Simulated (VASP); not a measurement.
# A VASP 6.6.1 single-point calculation on SiGe

INCAR

```
IBRION = -1
ISMEAR = -1
LREAL = .FALSE.
PREC = Accurate
NSW = 0
SIGMA = 0.02
LASPH = .TRUE.
ENCUT = 520
LWAVE = .FALSE.
LCHARG = .FALSE.
NBANDS = 16
NELM = 65
ISIF = 2
EDIFF = 0.0001
GGA = PE
```

KPOINTS

```
KPOINTS created by Atomic Simulation Environment
0
Monkhorst-Pack
8 8 8
0 0 0
```

POSCAR

```
Ge Si
 1.0000000000000000
     0.0000000000000000    2.7723312756000000    2.7723312756000000
     2.8629865083000001    0.0000000000000000    2.7723312756000000
     2.8629865083000001    2.7723312756000000    0.0000000000000000
 Ge  Si
   1   1
Cartesian
  0.0000000000000000  0.0000000000000000  0.0000000000000000
  1.4314932541500003  1.3861656378000000  1.3861656378000000
```

The recommended PBE PAW datasets give the neutral cell 18 valence electrons.

Command

```
mpirun -np 1 vasp_std
```

OSZICAR

```
N       E                     dE             d eps       ncg     rms          rms(c)
DAV:   1     0.929000507395E+02    0.92900E+02   -0.90698E+03  4952   0.229E+03
DAV:   2     0.152993361767E+01   -0.91370E+02   -0.87303E+02  5136   0.463E+02
DAV:   3    -0.970644776200E+01   -0.11236E+02   -0.11202E+02  5728   0.913E+01
DAV:   4    -0.999207941245E+01   -0.28563E+00   -0.28559E+00  5704   0.148E+01
DAV:   5    -0.999782822378E+01   -0.57488E-02   -0.57487E-02  5816   0.245E+00    0.383E+00
DAV:   6    -0.992138253228E+01    0.76446E-01   -0.30211E-02  6056   0.148E+00    0.230E+00
DAV:   7    -0.988356887545E+01    0.37814E-01   -0.62477E-02  5560   0.184E+00    0.144E-01
DAV:   8    -0.988473689919E+01   -0.11680E-02   -0.41050E-03  5552   0.572E-01    0.757E-02
DAV:   9    -0.988515969594E+01   -0.42280E-03   -0.48530E-04  5584   0.207E-01    0.414E-02
DAV:  10    -0.988517851146E+01   -0.18816E-04   -0.20442E-05  4576   0.403E-02
   1 F= -.98851785E+01 E0= -.98851785E+01  d E =-.358900E-09
```

From OUTCAR

```
k-points           NKPTS =    144   k-points in BZ     NKDIM =    144   number of bands    NBANDS=     16

   NELECT =      18.0000    total number of electrons

   dimension x,y,z NGX =    30 NGY =   30 NGZ =   30
   dimension x,y,z NGXF=    60 NGYF=   60 NGZF=   60

  energy-cutoff  :      520.00
  volume of cell :       44.01
      direct lattice vectors                 reciprocal lattice vectors
     0.000000000  2.772331276  2.772331276    -0.174642807  0.180353627  0.180353627
     2.862986508  0.000000000  2.772331276     0.174642807 -0.180353627  0.180353627
     2.862986508  2.772331276  0.000000000     0.174642807  0.180353627 -0.180353627

 k-points in reciprocal lattice and weights: KPOINTS created by Atomic Simulation Env
   0.06250000  0.06250000  0.06250000       0.004
   0.18750000  0.06250000  0.06250000       0.004
   0.31250000  0.06250000  0.06250000       0.004
   0.43750000  0.06250000  0.06250000       0.004
  -0.43750000  0.06250000  0.06250000       0.004
  -0.31250000  0.06250000  0.06250000       0.004
  -0.18750000  0.06250000  0.06250000       0.004
  -0.06250000  0.06250000  0.06250000       0.004
   ...

 E-fermi :   5.4022

 k-point     1 :       0.0625    0.0625    0.0625
  band No.  band energies     occupation
      1     -19.2583      2.00000
      2     -19.2557      2.00000
      3     -19.2555      2.00000
      4     -19.2324      2.00000
      5     -19.2295      2.00000
      6      -7.0390      2.00000
      7       4.3272      2.00000
      8       4.9188      2.00000
      9       5.0719      2.00000
     10       6.7710      0.00000
     11       7.6870      0.00000
     12       7.7278      0.00000
     13       7.9082      0.00000
     14      12.3740      0.00000
     15      13.0433      0.00000
     16      13.5933      0.00000

 k-point     2 :       0.1875    0.0625    0.0625
  band No.  band energies     occupation
      1     -19.2568      2.00000
      2     -19.2559      2.00000
      3     -19.2547      2.00000
      4     -19.2326      2.00000
      5     -19.2291      2.00000
      6      -6.7820      2.00000
      7       2.6914      2.00000
      8       4.0397      2.00000
      9       4.9522      2.00000
     10       7.0635      0.00000
     11       7.9360      0.00000
     12       8.1110      0.00000
     13       9.4353      0.00000
     14      12.6002      0.00000
     15      13.0976      0.00000
     16      13.3569      0.00000

 k-point     3 :       0.3125    0.0625    0.0625
  band No.  band energies     occupation
      1     -19.2565      2.00000
      2     -19.2543      2.00000
      3     -19.2531      2.00000
      4     -19.2326      2.00000
      5     -19.2285      2.00000
      6      -6.1725      2.00000
      7       0.4716      2.00000
      8       3.4994      2.00000
      9       4.4839      2.00000
     10       6.6340      0.00000
     11       8.5399      0.00000
     12       8.7700      0.00000
     13      11.0793      0.00000
     14      12.4412      0.00000
     15      13.5970      0.00000
     16      13.8464      0.00000

 ...

  Total       -0.5153227      0.2727312      0.2727312      0.0000000      0.0000000      0.0000000
  in kB      -18.7607548      9.9290080      9.9290080      0.0000000      0.0000000      0.0000000
  external PRESSURE =       0.3657537 kB  Pullay stress =       0.0000000 kB

 POSITION                                       TOTAL-FORCE (eV/Angst)
 -----------------------------------------------------------------------------------
      0.00000      0.00000      0.00000         0.000000      0.000000      0.000000
      1.43149      1.38617      1.38617         0.000000     -0.000000     -0.000000
 -----------------------------------------------------------------------------------
    total drift:                                0.000001      0.000001      0.000001

  FREE ENERGIE OF THE ION-ELECTRON SYSTEM (eV)
  ---------------------------------------------------
  free  energy   TOTEN  =        -9.8851785115 eV

  energy  without entropy=       -9.8851785111  energy(sigma->0) =       -9.88517851
```

It converged. Results: gap between bands v and c on the k mesh 0.69 eV; least direct gap on the k mesh 1.70 eV; pressure 0.0 GPa. Band v is the last that the valence electrons fill when counted band by band, and c is the next.

These settings aren't sound, so the numbers aren't properties of the crystal. The shifted mesh misses Γ, so a band edge there is missed.

On sound settings PBE gives a gap of 0.47 eV on its mesh and a pressure of -0.3 GPa for the intended cell.

The run took about 93 s on one core of a shared host (Intel Xeon Platinum 8488C) and held 0.24 GiB at most.
